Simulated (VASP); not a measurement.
```
CELL_PARAMETERS angstrom
      0.00000     3.20645     3.29158
      3.19370     0.00000     3.29158
      3.19370     3.20645     0.00000
ATOMIC_POSITIONS crystal
  Na 0.00000 0.00000 0.00000
  I  0.48676 0.51324 0.51324
```

The base run (VASP): PBE GGA, plane waves, VASP's PBE PAW potentials (set 64). Numerical set-up: 400 eV cut-off, 7×7×7 Γ-centred mesh, Gaussian smearing of 0.050 eV, potentials Na_pv I.

One setting is varied; ΔE counts from the most expensive setting. The base run took about 10 core-seconds. Times come from single runs on busy shared machines, so they are rough: good to a factor of about 2.

Pressures at a finite cut-off, here 400 eV, hold a Pulay part, which wasn't tested here.

```
setting                          cost over the base run  electronic steps  ΔE (meV/atom)  pressure (GPa)
-------------------------------  ----------------------  ----------------  -------------  --------------
KPOINTS 1×1×1 Γ-centred mesh                  about 1/5                12         2715.9           20.86
KPOINTS 3×3×3 Γ-centred mesh                  about 1/4                11           22.0            0.85
KPOINTS 5×5×5 Γ-centred mesh       within a factor of 2                11            0.4            0.53
KPOINTS 6×6×6 Γ-centred mesh       within a factor of 2                11            0.1            0.52
base run                                      reference                11            0.0            0.51
KPOINTS 8×8×8 Γ-centred mesh       within a factor of 2                11            0.0            0.51
KPOINTS 9×9×9 Γ-centred mesh       within a factor of 2                11            0.0            0.51
KPOINTS 12×12×12 Γ-centred mesh           about 4 times                11            0.0            0.51
```

Left out are runs that failed, have no time on record or changed the cell.

The compound is NaI in the rock salt structure. The cell was not relaxed at this level, it is distorted from the ideal structure.
